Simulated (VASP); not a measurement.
**KH (space group Fm-3m): computed properties**

All values below come from LDA (Ceperley-Alder, Perdew-Zunger), VASP's LDA PAW potentials (set 64) (plane waves; VASP).

| Item | Result |
|---|---|
| space group | Fm-3m (225) |
| cell | a = b = c = 5.4628 Å, α = β = γ = 90.00° |
| volume per atom | 20.38 Å³/atom |
| band gap (over mesh and band path) | 3.03 eV |
| smallest direct gap (over mesh and band path) | 3.03 eV |
| Hill bulk modulus | 18.0 GPa |
| Hill shear modulus | 12.9 GPa |
| Poisson's ratio | 0.210 |
| band-edge character | direct, L to L |
| density | 1.63 g/cm³ |
| mean ε∞ (DFPT) | 2.98 |
| mean ε∞ (independent particles) | 3.16 |
| mean static ε | 7.05 |
| optical Γ-point spectrum | 532 (×3) cm⁻¹ |
| C11 | 41.0 GPa |
| C12 | 6.5 GPa |
| C44 | 10.6 GPa |

```cif
data_H4K4
_chemical_formula_sum 'K4 H4'
_space_group_name_H-M_alt 'Fm-3m'
_space_group_IT_number 225
_space_group_name_Hall '-F 4 2 3'
_cell_length_a 5.46282
_cell_length_b 5.46282
_cell_length_c 5.46282
_cell_angle_alpha 90.000
_cell_angle_beta 90.000
_cell_angle_gamma 90.000
loop_
_atom_site_label
_atom_site_type_symbol
_atom_site_symmetry_multiplicity
_atom_site_Wyckoff_symbol
_atom_site_fract_x
_atom_site_fract_y
_atom_site_fract_z
_atom_site_occupancy
K1 K 4 a 0.00000 0.00000 0.00000 1
H1 H 4 b 0.50000 0.50000 0.50000 1
```
(The calculation used a cell of 2 atoms; values per cell refer to that cell.)

The structure comes from a computed database's KH entry (Fm-3m); how it stands against other phases isn't given here. It was relaxed first, which changed the volume by -11 %. Symmetry was kept, so distortions that lower it aren't found.
